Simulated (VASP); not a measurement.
Output of a VASP run:

**OUTCAR**
```
 ion  position               nearest neighbor table
   1  0.000  0.000  0.000-   2 2.66   2 2.66   2 2.66   2 2.66
   2  0.250  0.250  0.250-   1 2.66   1 2.66   1 2.66   1 2.66
  LATTYP: Found a face centered cubic cell.
 ALAT       =     6.1458850520
 Subroutine PRICEL returns:
 Original cell was already a primitive cell.
 Subroutine GETGRP returns: Found 24 space group operations
The static configuration has the point symmetry T_d .
The dynamic configuration has the point symmetry T_d .
 Subroutine INISYM returns: Found 24 space group operations
 Subroutine IBZKPT returns following result:
 Found     47 irreducible k-points:

 Following reciprocal coordinates:
            Coordinates               Weight
  0.000000  0.000000  0.000000      1.000000
  0.100000  0.000000  0.000000      8.000000
  0.200000  0.000000  0.000000      8.000000
  0.300000  0.000000  0.000000      8.000000
  0.400000  0.000000  0.000000      8.000000
  0.500000  0.000000  0.000000      4.000000
  0.100000  0.100000  0.000000      6.000000
  0.200000  0.100000  0.000000     24.000000
  0.300000  0.100000  0.000000     24.000000
  0.400000  0.100000  0.000000     24.000000
  0.500000  0.100000  0.000000     24.000000
 -0.400000  0.100000  0.000000     24.000000
 -0.300000  0.100000  0.000000     24.000000
 -0.200000  0.100000  0.000000     24.000000
 -0.100000  0.100000  0.000000     12.000000
  0.200000  0.200000  0.000000      6.000000
  0.300000  0.200000  0.000000     24.000000
  0.400000  0.200000  0.000000     24.000000
  0.500000  0.200000  0.000000     24.000000
 -0.400000  0.200000  0.000000     24.000000
 -0.300000  0.200000  0.000000     24.000000
 -0.200000  0.200000  0.000000     12.000000
  0.300000  0.300000  0.000000      6.000000
  0.400000  0.300000  0.000000     24.000000
  0.500000  0.300000  0.000000     24.000000
 -0.400000  0.300000  0.000000     24.000000
 -0.300000  0.300000  0.000000     12.000000
  0.400000  0.400000  0.000000      6.000000
  0.500000  0.400000  0.000000     24.000000
 -0.400000  0.400000  0.000000     12.000000
  0.500000  0.500000  0.000000      3.000000
  0.300000  0.200000  0.100000     24.000000
  0.400000  0.200000  0.100000     48.000000
  0.500000  0.200000  0.100000     48.000000
 -0.400000  0.200000  0.100000     24.000000
  0.400000  0.300000  0.100000     24.000000
  0.500000  0.300000  0.100000     48.000000
 -0.400000  0.300000  0.100000     48.000000
 -0.300000  0.300000  0.100000     48.000000
 -0.200000  0.300000  0.100000     24.000000
   k-points           NKPTS =     47   k-points in BZ     NKDIM =     47   number of bands    NBANDS=     13
   number of dos      NEDOS =    301   number of ions     NIONS =      2
   total plane-waves  NPLWV =  32768
   dimension x,y,z NGX =    32 NGY =   32 NGZ =   32
   dimension x,y,z NGXF=    64 NGYF=   64 NGZF=   64
   ions per type =               1   1
   PREC   = accura    normal or accurate (medium, high low for compatibility)
   ISTART =      0    job   : 0-new  1-cont  2-samecut
   ICHARG =      2    charge: 1-file 2-atom 10-const
   ISPIN  =      1    spin polarized calculation?
   LNONCOLLINEAR =      F non collinear calculations
   LSORBIT =      F    spin-orbit coupling
   INIWAV =      1    electr: 0-lowe 1-rand  2-diag
   ENCUT  =  500.0 eV  36.75 Ry    6.06 a.u.   7.92  7.92  7.92*2*pi/ulx,y,z
   NELM   =    100;   NELMIN=  2; NELMDL= -5     # of ELM steps
   EDIFF  = 0.1E-05   stopping-criterion for ELM
   LREAL  =      F    real-space projection
   NLSPLINE    = F    spline interpolate recip. space projectors
   LMAXMIX     =    6 max onsite mixed and CHGCAR
   VOSKOWN=      0    Vosko Wilk Nusair interpolation
   EDIFFG = -.2E-01   stopping-criterion for IOM
   NSW    =     40    number of steps for IOM
   NBLOCK =      1;   KBLOCK =     40    inner block; outer block
   IBRION =      2    ionic relax: 0-MD 1-quasi-New 2-CG
...
```

### OSZICAR
```
       N       E                     dE             d eps       ncg     rms          rms(c)
DAV:   1     0.110715355482E+03    0.11072E+03   -0.84235E+03  1238   0.119E+03
DAV:   2    -0.411419702499E+00   -0.11113E+03   -0.10564E+03  1367   0.277E+02
DAV:   3    -0.509711230152E+01   -0.46857E+01   -0.46518E+01  1462   0.583E+01
DAV:   4    -0.512136520826E+01   -0.24253E-01   -0.24244E-01  1297   0.434E+00
DAV:   5    -0.512149658036E+01   -0.13137E-03   -0.13137E-03  1467   0.303E-01    0.768E+00
DAV:   6    -0.482487614914E+01    0.29662E+00   -0.63669E-01  1637   0.126E+01    0.598E+00
DAV:   7    -0.481303266966E+01    0.11843E-01   -0.12967E-01  1302   0.302E+00    0.271E+00
DAV:   8    -0.481068988146E+01    0.23428E-02   -0.16978E-02  1267   0.190E+00    0.213E-01
DAV:   9    -0.481038180199E+01    0.30808E-03   -0.21843E-03  1412   0.754E-01    0.683E-02
DAV:  10    -0.481037260864E+01    0.91933E-05   -0.16078E-04  1302   0.165E-01    0.302E-02
DAV:  11    -0.481037955044E+01   -0.69418E-05   -0.46531E-05  1312   0.884E-02    0.213E-02
DAV:  12    -0.481037789684E+01    0.16536E-05   -0.83450E-06  1322   0.424E-02    0.632E-03
DAV:  13    -0.481037792563E+01   -0.28794E-07   -0.65695E-07   646   0.615E-03
   1 F= -.48103779E+01 E0= -.48104462E+01  d E =-.481038E+01
```

OUTCAR:
```
------------------------ aborting loop because EDIFF is reached ----------------------------------------
  FORCE on cell =-STRESS in cart. coord.  units (eV):
  Direction    XX          YY          ZZ          XY          YZ          ZX
  --------------------------------------------------------------------------------------
  Total       -0.0128653     -0.0128653     -0.0128653      0.0000000      0.0000000      0.0000000
  in kB       -0.3551696     -0.3551696     -0.3551696      0.0000000      0.0000000      0.0000000
  external PRESSURE =      -0.3551696 kB  Pullay stress =       0.0000000 kB
  volume of cell :       58.04
      direct lattice vectors                 reciprocal lattice vectors
     0.000000000  3.072942526  3.072942526    -0.162710495  0.162710495  0.162710495
     3.072942526  0.000000000  3.072942526     0.162710495 -0.162710495  0.162710495
     3.072942526  3.072942526  0.000000000     0.162710495  0.162710495 -0.162710495
  FREE ENERGIE OF THE ION-ELECTRON SYSTEM (eV)
  ---------------------------------------------------
  free  energy   TOTEN  =        -4.8103779256 eV

  energy  without entropy=       -4.8105828149  energy(sigma->0) =       -4.81044622

 reached required accuracy - stopping structural energy minimisation
```
(Selected blocks of OUTCAR.)

### POSCAR
```
HgSe
1
    0.0000000000     3.0729425260     3.0729425260
    3.0729425260     0.0000000000     3.0729425260
    3.0729425260     3.0729425260     0.0000000000
Hg Se
1 1
Direct
  0.0000000000   1.0000000000   0.0000000000
  0.2500000000   0.2500000000   0.2500000000
```

**Question.** Reconstruct the remaining input files.

**Answer.** One answer among several that fit: the input of the run itself, PBEsol GGA, plane waves, VASP's PBE PAW potentials (set 64).

### KPOINTS
```
Regular mesh
0
G
  10 10 10
```

**INCAR**
```
! general
SYSTEM  = HgSe
PREC    = Accurate
ENCUT   = 500
LREAL   = .False.
LASPH   = .True.

! electronic loop
EDIFF   = 1E-6
NELM    = 100
ALGO    = Normal
LMAXMIX = 6

! smearing
ISMEAR  = 1
SIGMA   = 0.1

! functional
GGA     = PS

! ions
IBRION  = 2
NSW     = 40
ISIF    = 3
EDIFFG  = -0.02

! output
LWAVE   = .False.
LCHARG  = .False.
```

POTCAR, in this order: Hg Se (PBE.64 set). Program: vasp_std.

The structure was generated: HgSe was put into the zinc blende type (F-43m), which need not be its known phase. It was relaxed first, which changed the volume by +18 %.
